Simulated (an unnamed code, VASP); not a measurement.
**NbZn2 (Zn-Nb-Zn stack, (100) layers) in two plane-wave programs**

One calculation is typed for both programs; each brings its own data sets. How far apart do they land? The cell is taken from a series of runs on this material, whose earlier steps may have relaxed, scaled, displaced or heated it; both programs get it as it stands.

Program: the unnamed code. Level of theory: plane waves, with VASP 6.6.1 beside it; PBEsol. Results are calculated unless marked as measured.

## Step 1: Starting point

The cell holds 3 atoms: 2 Zn and 1 Nb. Cell: a = 2.718 Å, b = 2.718 Å, c = 32.115 Å, α = 90.0°, β = 90.0°, γ = 90.0°. It derives from NbZn2. Vacuum lies along c.

Coordinates:

```cif
data_structure
_symmetry_space_group_name_H-M 'P 1'
_symmetry_Int_Tables_number 1
_cell_length_a 2.7176
_cell_length_b 2.7176
_cell_length_c 32.1155
_cell_angle_alpha 90.000
_cell_angle_beta 90.000
_cell_angle_gamma 90.000
_cell_volume 237.18
loop_
_atom_site_label
_atom_site_type_symbol
_atom_site_fract_x
_atom_site_fract_y
_atom_site_fract_z
_atom_site_occupancy
Zn1 Zn 0.00000 0.00000 0.17355 1
Zn2 Zn 0.00000 0.00000 0.29843 1
Nb3 Nb 0.50000 0.50000 0.23599 1
```

## Step 2: VASP: zone-centre phonons, PBEsol

Second derivatives magnify differences that forces hide, and they need a tight electronic threshold.

Lines of VASP's logs that name or quote its potential files are left out.

INCAR

```
SYSTEM = NbZn2
PREC = Accurate
ENCUT = 500
EDIFF = 1E-08
NELM = 120
ISMEAR = -1
SIGMA = 0.1
LREAL = .FALSE.
ALGO = Normal
GGA = PS
NBANDS = 24
LASPH = .TRUE.
LORBIT = 11
LWAVE = .FALSE.
LCHARG = .FALSE.
ISIF = 2
IBRION = 8
GGA_COMPAT = .FALSE.
NELMDL = -8
KPAR = 2
```

POSCAR

```
NbZn2
1.0
    2.7175590021      0.0000000000      0.0000000000
    0.0000000000      2.7175590021      0.0000000000
    0.0000000000      0.0000000000     32.1154791709
Zn Nb
2 1
Direct
    0.0000000000      0.0000000000      0.1735466611
    0.0000000000      0.0000000000      0.2984294823
    0.5000000000      0.5000000000      0.2359880717
```

KPOINTS

```
Automatic mesh
0
Gamma
16 16 1
0 0 0
```

Potentials, in the order of the species: Zn and Nb_sv (PBE family, release 64).

On the command line:

```sh
$ mpirun -np 2 vasp_std
```

Numbers of over 12 decimals in the logs are rounded to 6 here.

The log of the run:

```text
[banner, memory and clock lines left out]
running    2 mpi-ranks, on    1 nodes
 distrk:  each k-point on    1 cores,    2 groups
 distr:  one band on    1 cores,    1 groups

 POSCAR found type information on POSCAR ZnNb
 POSCAR found :  2 types and       3 ions
|                                                                             |
|               ----> ADVICE to this user running VASP <----                  |
|                                                                             |
|     You enforced a specific xc type in the INCAR file but a different       |
|     [... a line on the potential file left out ...]
|     I HOPE YOU KNOW WHAT YOU ARE DOING!                                     |
|                                                                             |

 LDA part: xc-table for (Slater+PW92), standard interpolation
 POSCAR, INCAR and KPOINTS ok, starting setup
 FFT: planning ... GRIDC
 FFT: planning ... GRID_SOFT
 FFT: planning ... GRID
 WAVECAR not read
 entering main loop
       N       E                     dE             d eps       ncg     rms          rms(c)
DAV:   1     0.287775334100E+03    0.28778E+03   -0.16977E+04  2360   0.130E+03
DAV:   2     0.124474405706E+02   -0.27533E+03   -0.27009E+03  2552   0.365E+02
DAV:   3    -0.132970543587E+02   -0.25744E+02   -0.25091E+02  3584   0.112E+02
DAV:   4    -0.147795831317E+02   -0.14825E+01   -0.14732E+01  3144   0.203E+01
DAV:   5    -0.148480147521E+02   -0.68432E-01   -0.68390E-01  3296   0.377E+00
DAV:   6    -0.148490209006E+02   -0.10061E-02   -0.10060E-02  2928   0.491E-01
DAV:   7    -0.148490570290E+02   -0.36128E-04   -0.36128E-04  3088   0.800E-02
DAV:   8    -0.148490580438E+02   -0.10148E-05   -0.10151E-05  3248   0.128E-02    0.917E+00
DAV:   9    -0.133762089875E+02    0.14728E+01   -0.75291E+00  2672   0.422E+01    0.520E+00
DAV:  10    -0.131986040029E+02    0.17760E+00   -0.22440E+00  3128   0.158E+01    0.149E+00
DAV:  11    -0.131346443960E+02    0.63960E-01   -0.58048E-01  2904   0.650E+00    0.870E-01
DAV:  12    -0.131338592477E+02    0.78515E-03   -0.82048E-02  2952   0.210E+00    0.375E-01
DAV:  13    -0.131310302316E+02    0.28290E-02   -0.14953E-02  2784   0.802E-01    0.498E-02
DAV:  14    -0.131313699228E+02   -0.33969E-03   -0.97184E-04  2672   0.253E-01    0.480E-02
[...]
DAV:  22    -0.131326980395E+02   -0.57751E-05   -0.15615E-07  2144   0.108E-03    0.336E-04
DAV:  23    -0.131327005872E+02   -0.25476E-05   -0.69223E-08  1872   0.707E-04    0.150E-04
DAV:  24    -0.131327010927E+02   -0.50550E-06   -0.28893E-08  1848   0.516E-04    0.784E-05
DAV:  25    -0.131327011172E+02   -0.24490E-07   -0.34565E-09  1896   0.311E-04    0.364E-05
DAV:  26    -0.131327011962E+02   -0.79044E-07   -0.41448E-09  1608   0.116E-04    0.179E-05
DAV:  27    -0.131327012079E+02   -0.11686E-07   -0.14075E-09  1800   0.942E-05    0.245E-05
DAV:  28    -0.131327012291E+02   -0.21215E-07   -0.22974E-09  1736   0.881E-05    0.166E-05
DAV:  29    -0.131327012336E+02   -0.45238E-08    0.11103E-10  1480   0.398E-05
   1 F= -.13132701E+02 E0= -.13104128E+02  d E =-.571465E-01
 Linear response reoptimize wavefunctions to high precision
DAV:   1    -0.131327012437E+02   -0.10033E-07   -0.86571E-11  1616   0.263E-05
DAV:   2    -0.131327012437E+02   -0.36380E-11    0.16177E-10  1576   0.128E-05
 Linear response DOF=           4
 Linear response progress:
  Degree of freedom:   1/  4
       N       E                     dE             d eps       ncg     rms          rms(c)
RMM:   1    -0.203688705412E+00   -0.20369E+00    0.13369E-03  6369   0.205E+00
RMM:   2    -0.203125610197E+00    0.56310E-03   -0.32771E-03  6398   0.377E-01    0.445E-02
RMM:   3    -0.202912807867E+00    0.21280E-03   -0.33173E-04  7704   0.909E-02    0.271E-02
RMM:   4    -0.202642801503E+00    0.27001E-03   -0.98132E-05  7944   0.508E-02    0.368E-03
RMM:   5    -0.202664756890E+00   -0.21955E-04   -0.20771E-05  9074   0.164E-02    0.212E-03
RMM:   6    -0.202674542198E+00   -0.97853E-05   -0.60841E-06  9622   0.880E-03    0.808E-04
RMM:   7    -0.202675876664E+00   -0.13345E-05   -0.20858E-06  9729   0.480E-03    0.405E-04
RMM:   8    -0.202675381010E+00    0.49565E-06   -0.83151E-07  9976   0.270E-03    0.224E-04
RMM:   9    -0.202674860744E+00    0.52027E-06   -0.32852E-07 10173   0.160E-03    0.825E-05
RMM:  10    -0.202674745553E+00    0.11519E-06   -0.12689E-07  9969   0.958E-04    0.753E-05
RMM:  11    -0.202674635383E+00    0.11017E-06   -0.58595E-08 10333   0.592E-04    0.216E-05
RMM:  12    -0.202674642400E+00   -0.70161E-08   -0.28369E-09 10224   0.370E-04    0.185E-05
 first order change of Fermi-energy  -0.71307E-03
 force on displaced ion       1 direction 1 :  -2.477   0.000   0.001
 Linear response progress:
  Degree of freedom:   2/  4
       N       E                     dE             d eps       ncg     rms          rms(c)
RMM:   1    -0.231701036349E+00   -0.23170E+00   -0.62950E-03  3890   0.233E+00
RMM:   2    -0.231269208723E+00    0.43183E-03   -0.48432E-03  3757   0.441E-01    0.948E-02
RMM:   3    -0.231315978509E+00   -0.46770E-04   -0.11296E-03  3665   0.208E-01    0.760E-02
RMM:   4    -0.231115108575E+00    0.20087E-03   -0.24776E-04  4221   0.101E-01    0.370E-02
RMM:   5    -0.231075959337E+00    0.39149E-04   -0.11677E-04  4567   0.538E-02    0.144E-02
RMM:   6    -0.231053699897E+00    0.22259E-04   -0.28041E-05  4828   0.307E-02    0.547E-03
RMM:   7    -0.231021921002E+00    0.31779E-04   -0.14638E-05  5003   0.176E-02    0.265E-03
RMM:   8    -0.231016945693E+00    0.49753E-05   -0.33317E-06  5265   0.857E-03    0.156E-03
RMM:   9    -0.231009257814E+00    0.76879E-05   -0.19831E-06  5253   0.520E-03    0.459E-04
RMM:  10    -0.231008387646E+00    0.87017E-06   -0.35485E-07  5507   0.263E-03    0.376E-04
RMM:  11    -0.231003197168E+00    0.51905E-05   -0.64175E-07  4907   0.207E-03    0.312E-04
RMM:  12    -0.231003131645E+00    0.65523E-07    0.29459E-09  5542   0.109E-03    0.119E-04
RMM:  13    -0.231002836878E+00    0.29477E-06   -0.18576E-07  5327   0.685E-04    0.737E-05
RMM:  14    -0.231002978686E+00   -0.14181E-06    0.26702E-07  5317   0.483E-04    0.614E-05
[...]
RMM:  25    -0.231002636134E+00   -0.64903E-09   -0.45354E-07  4747   0.297E-05    0.209E-07
RMM:  26    -0.231002636226E+00   -0.91913E-10    0.34698E-07  4378   0.280E-05    0.187E-07
RMM:  27    -0.231002635827E+00    0.39858E-09   -0.44417E-07  3847   0.271E-05    0.192E-07
RMM:  28    -0.231002635308E+00    0.51891E-09    0.33424E-07  3678   0.264E-05    0.129E-07
RMM:  29    -0.231002635451E+00   -0.14315E-09   -0.43340E-07  3254   0.260E-05    0.157E-07
RMM:  30    -0.231002635305E+00    0.14597E-09    0.31544E-07  3019   0.256E-05    0.190E-07
RMM:  31    -0.231002635414E+00   -0.10837E-09   -0.42187E-07  3031   0.256E-05    0.156E-07
RMM:  32    -0.231002635242E+00    0.17120E-09    0.29876E-07  3013   0.253E-05    0.862E-08
 first order change of Fermi-energy   0.83699E+00
 force on displaced ion       1 direction 3 :  -0.000  -0.000  -3.953
 Linear response progress:
  Degree of freedom:   3/  4
       N       E                     dE             d eps       ncg     rms          rms(c)
RMM:   1    -0.513173679284E+00   -0.51317E+00    0.73630E+00  4673   0.213E+01
RMM:   2    -0.401832395084E+00    0.11134E+00   -0.51871E-01  6475   0.367E+00    0.272E-01
RMM:   3    -0.400192767716E+00    0.16396E-02   -0.41310E-02  7945   0.106E+00    0.138E-01
RMM:   4    -0.400651569436E+00   -0.45880E-03   -0.84032E-03  9015   0.352E-01    0.334E-02
RMM:   5    -0.401082119111E+00   -0.43055E-03   -0.20170E-03  8997   0.155E-01    0.268E-02
RMM:   6    -0.401084588957E+00   -0.24698E-05   -0.53668E-04  8666   0.811E-02    0.118E-02
RMM:   7    -0.400890428138E+00    0.19416E-03   -0.18081E-04  8915   0.474E-02    0.465E-03
RMM:   8    -0.400910784216E+00   -0.20356E-04   -0.66292E-05  9000   0.249E-02    0.400E-03
RMM:   9    -0.400889753422E+00    0.21031E-04   -0.26092E-05  9494   0.144E-02    0.260E-03
RMM:  10    -0.400877444881E+00    0.12309E-04   -0.10254E-05  9247   0.843E-03    0.858E-04
RMM:  11    -0.400876244918E+00    0.12000E-05   -0.54394E-06  8927   0.552E-03    0.188E-04
RMM:  12    -0.400872440754E+00    0.38042E-05   -0.33285E-06  9654   0.331E-03    0.179E-04
RMM:  13    -0.400874512164E+00   -0.20714E-05   -0.23955E-06  8960   0.233E-03    0.441E-04
RMM:  14    -0.400874241430E+00    0.27073E-06   -0.23302E-06  9720   0.156E-03    0.417E-04
RMM:  15    -0.400874410584E+00   -0.16915E-06   -0.15633E-06  9692   0.118E-03    0.521E-04
RMM:  16    -0.400872372783E+00    0.20378E-05   -0.15782E-06  8388   0.112E-03    0.102E-04
RMM:  17    -0.400872478630E+00   -0.10585E-06   -0.13471E-06  9577   0.799E-04    0.571E-05
RMM:  18    -0.400872408657E+00    0.69973E-07   -0.10520E-06  9877   0.631E-04    0.398E-05
RMM:  19    -0.400872403171E+00    0.54862E-08   -0.93818E-07  9966   0.526E-04    0.424E-05
RMM:  20    -0.400872377316E+00    0.25855E-07   -0.84766E-07  9288   0.460E-04    0.368E-05
RMM:  21    -0.400872394442E+00   -0.17126E-07   -0.72699E-07  9060   0.401E-04    0.436E-05
 first order change of Fermi-energy  -0.72922E-03
 force on displaced ion       3 direction 1 :  -4.815   0.000   0.000
 Linear response progress:
  Degree of freedom:   4/  4
       N       E                     dE             d eps       ncg     rms          rms(c)
RMM:   1    -0.845795918408E+00   -0.84580E+00    0.75166E+00  3092   0.228E+01
RMM:   2    -0.761023032514E+00    0.84773E-01   -0.55886E-01  3761   0.383E+00    0.255E-01
RMM:   3    -0.755680693316E+00    0.53423E-02   -0.63972E-02  4086   0.122E+00    0.121E-01
RMM:   4    -0.753601212450E+00    0.20795E-02   -0.97067E-03  4396   0.436E-01    0.400E-02
RMM:   5    -0.753857441798E+00   -0.25623E-03   -0.31648E-03  4636   0.197E-01    0.386E-02
RMM:   6    -0.753755086172E+00    0.10236E-03   -0.10836E-03  4481   0.975E-02    0.311E-02
RMM:   7    -0.753073454445E+00    0.68163E-03   -0.42142E-04  4559   0.711E-02    0.245E-02
RMM:   8    -0.753235740690E+00   -0.16229E-03   -0.20003E-04  4451   0.431E-02    0.591E-03
RMM:   9    -0.753241226195E+00   -0.54855E-05   -0.73627E-05  4831   0.206E-02    0.331E-03
RMM:  10    -0.753224693512E+00    0.16533E-04   -0.76813E-06  4809   0.117E-02    0.377E-03
RMM:  11    -0.753251184709E+00   -0.26491E-04   -0.91837E-06  4789   0.874E-03    0.176E-03
RMM:  12    -0.753259947021E+00   -0.87623E-05    0.22527E-05  4685   0.610E-03    0.892E-04
RMM:  13    -0.753295684740E+00   -0.35738E-04   -0.82566E-06  4766   0.715E-03    0.515E-03
RMM:  14    -0.753273880437E+00    0.21804E-04   -0.36167E-06  4599   0.415E-03    0.254E-03
[...]
RMM:  23    -0.753254015229E+00   -0.22569E-06   -0.52195E-06  4938   0.692E-04    0.529E-05
RMM:  24    -0.753253881455E+00    0.13377E-06    0.57939E-07  5065   0.615E-04    0.520E-05
RMM:  25    -0.753254052189E+00   -0.17073E-06   -0.56056E-06  4879   0.556E-04    0.548E-05
RMM:  26    -0.753253440947E+00    0.61124E-06   -0.15879E-06  5148   0.533E-04    0.544E-06
RMM:  27    -0.753253437363E+00    0.35844E-08   -0.17116E-06  4872   0.466E-04    0.103E-05
RMM:  28    -0.753253292215E+00    0.14515E-06   -0.30499E-07  4607   0.422E-04    0.940E-06
RMM:  29    -0.753253403319E+00   -0.11110E-06   -0.21954E-06  4497   0.387E-04    0.981E-06
RMM:  30    -0.753253377264E+00    0.26055E-07   -0.13639E-07  3684   0.355E-04    0.104E-05
 first order change of Fermi-energy  -0.12514E-03
 force on displaced ion       3 direction 3 :   0.000   0.000  -6.356
 Linear response finished
```

From OUTCAR (step 2):

```text
ion  position               nearest neighbor table
   1  0.000  0.000  0.174-   3 2.78   3 2.78   3 2.78   3 2.78
   2  0.000  0.000  0.298-   3 2.78   3 2.78   3 2.78   3 2.78
   3  0.500  0.500  0.236-   1 2.78   2 2.78   1 2.78   2 2.78   1 2.78   2 2.78   1 2.78   2 2.78

  LATTYP: Found a simple tetragonal cell.
 ALAT       =     2.7175590021
 C/A-ratio  =    11.8177670277

 Subroutine GETGRP returns: Found 16 space group operations
 (whereof  8 operations were pure point group operations)

The static configuration has the point symmetry C_4v.
 The point group associated with its full space group is D_4h.

 Found     45 irreducible k-points:

   k-points           NKPTS =     45   k-points in BZ     NKDIM =     45   number of bands    NBANDS=     24

   dimension x,y,z NGX =    20 NGY =   20 NGZ =  240
   dimension x,y,z NGXF=    40 NGYF=   40 NGZF=  480

   ENCUT  =  500.0 eV  36.75 Ry    6.06 a.u.   4.95  4.95 58.55*2*pi/ulx,y,z

   NELECT =      37.0000    total number of electrons

 k-points in reciprocal lattice and weights: Automatic mesh
   0.00000000  0.00000000  0.00000000       0.004
   0.06250000  0.00000000  0.00000000       0.016
   0.12500000  0.00000000  0.00000000       0.016
   0.18750000  0.00000000  0.00000000       0.016
   0.25000000  0.00000000  0.00000000       0.016
   0.31250000  0.00000000  0.00000000       0.016
   0.37500000  0.00000000  0.00000000       0.016
   0.43750000  0.00000000  0.00000000       0.016
   0.50000000  0.00000000  0.00000000       0.008
[...]
0.50000000  0.43750000  0.00000000       0.016
   0.50000000  0.50000000  0.00000000       0.004

 average (electrostatic) potential at core
       1 -41.3278       2 -41.3278       3 -90.0300

  Total        0.4465840      0.4465840     -0.2510199      0.0000000      0.0000000      0.0000000
  in kB        3.0167642      3.0167642     -1.6956895      0.0000000      0.0000000      0.0000000
  external PRESSURE =       1.4459463 kB  Pullay stress =       0.0000000 kB

  energy-cutoff  :      500.00
  volume of cell :      237.18
      direct lattice vectors                 reciprocal lattice vectors
     2.717559002  0.000000000  0.000000000     0.367977291  0.000000000  0.000000000
     0.000000000  2.717559002  0.000000000     0.000000000  0.367977291  0.000000000
     0.000000000  0.000000000 32.115479171     0.000000000  0.000000000  0.031137633

 POSITION                                       TOTAL-FORCE (eV/Angst)
 -----------------------------------------------------------------------------------
      0.00000      0.00000      5.57353        -0.000000      0.000000      0.057382
      0.00000      0.00000      9.58421         0.000000      0.000000     -0.057382
      1.35878      1.35878      7.57887        -0.000000     -0.000000     -0.000000
 -----------------------------------------------------------------------------------
    total drift:                               -0.000000      0.000000      0.000556

 Eigenvectors and eigenvalues of the dynamical matrix
 ----------------------------------------------------

   1 f  =    5.350227 THz    33.616470 2PiTHz  178.464374 cm-1    22.126752 meV
             X         Y         Z           dx          dy          dz
      0.000000  0.000000  5.573534     0.000000    0.000000   -0.456015
      0.000000  0.000000  9.584206     0.000000    0.000000   -0.456015
      1.358780  1.358780  7.578870     0.000000    0.000000    0.764265

   2 f  =    4.655033 THz    29.248437 2PiTHz  155.275199 cm-1    19.251662 meV
             X         Y         Z           dx          dy          dz
      0.000000  0.000000  5.573534    -0.455762    0.000000    0.000000
      0.000000  0.000000  9.584206    -0.455762    0.000000   -0.000000
      1.358780  1.358780  7.578870     0.764566    0.000000    0.000000

   3 f  =    4.655033 THz    29.248437 2PiTHz  155.275199 cm-1    19.251662 meV
             X         Y         Z           dx          dy          dz
      0.000000  0.000000  5.573534     0.000000    0.455762    0.000000
      0.000000  0.000000  9.584206     0.000000    0.455762   -0.000000
      1.358780  1.358780  7.578870    -0.000000   -0.764566    0.000000

   4 f  =    4.200146 THz    26.390294 2PiTHz  140.101784 cm-1    17.370400 meV
             X         Y         Z           dx          dy          dz
      0.000000  0.000000  5.573534     0.000000    0.000000    0.707107
      0.000000  0.000000  9.584206     0.000000   -0.000000   -0.707107
      1.358780  1.358780  7.578870    -0.000000    0.000000    0.000000

   5 f  =    3.084972 THz    19.383452 2PiTHz  102.903595 cm-1    12.758414 meV
             X         Y         Z           dx          dy          dz
      0.000000  0.000000  5.573534     0.667976    0.231966   -0.000000
      0.000000  0.000000  9.584206    -0.667976   -0.231966    0.000000
      1.358780  1.358780  7.578870     0.000000   -0.000000    0.000000

   6 f  =    3.084972 THz    19.383452 2PiTHz  102.903595 cm-1    12.758414 meV
             X         Y         Z           dx          dy          dz
      0.000000  0.000000  5.573534     0.231966   -0.667976    0.000000
      0.000000  0.000000  9.584206    -0.231966    0.667976   -0.000000
      1.358780  1.358780  7.578870    -0.000000   -0.000000    0.000000

   7 f/i=    0.000410 THz     0.002578 2PiTHz    0.013687 cm-1     0.001697 meV
             X         Y         Z           dx          dy          dz
      0.000000  0.000000  5.573534    -0.012495   -0.540486    0.000000
      0.000000  0.000000  9.584206    -0.012495   -0.540486    0.000000
      1.358780  1.358780  7.578870    -0.014896   -0.644373    0.000000

   8 f/i=    0.000410 THz     0.002578 2PiTHz    0.013687 cm-1     0.001697 meV
             X         Y         Z           dx          dy          dz
      0.000000  0.000000  5.573534     0.540486   -0.012495   -0.000000
      0.000000  0.000000  9.584206     0.540486   -0.012495    0.000000
      1.358780  1.358780  7.578870     0.644373   -0.014896    0.000000

   9 f/i=    0.002970 THz     0.018661 2PiTHz    0.099068 cm-1     0.012283 meV
             X         Y         Z           dx          dy          dz
      0.000000  0.000000  5.573534     0.000000    0.000000    0.540417
      0.000000  0.000000  9.584206    -0.000000    0.000000    0.540417
      1.358780  1.358780  7.578870     0.000000    0.000000    0.644902

 ELASTIC MODULI CONTR FROM IONIC RELAXATION (kBar)
 Direction    XX          YY          ZZ          XY          YZ          ZX
 --------------------------------------------------------------------------------
 XX        -164.1601   -164.1601   -206.0823      0.0000     -0.0000      0.0000
 YY        -164.1601   -164.1601   -206.0823      0.0000     -0.0000      0.0000
 ZZ        -206.0823   -206.0823   -258.7105      0.0000     -0.0000      0.0000
 XY           0.0000      0.0000      0.0000      0.0000      0.0000      0.0000
 YZ          -0.0000     -0.0000     -0.0000      0.0000   -124.4791      0.0000
 ZX           0.0000      0.0000      0.0000      0.0000      0.0000   -149.8818
 --------------------------------------------------------------------------------
```

(Continued in part 2 of 2.)

[Lines on the potential files, build, host, timing and source positions are cut from VASP's logs without a mark.]

[Logs are printed without paths, hosts, clocks, repeated set-up lines and the standing remarks that a program may print on its own settings, such as how far it seeks lower states.]

[Hosts, paths, dates, database ids (printed as entryN), source tags and the programs' standing remarks are cut or masked in the printed files.]

[VASP runs that did not converge can be left out without a line of their own.]
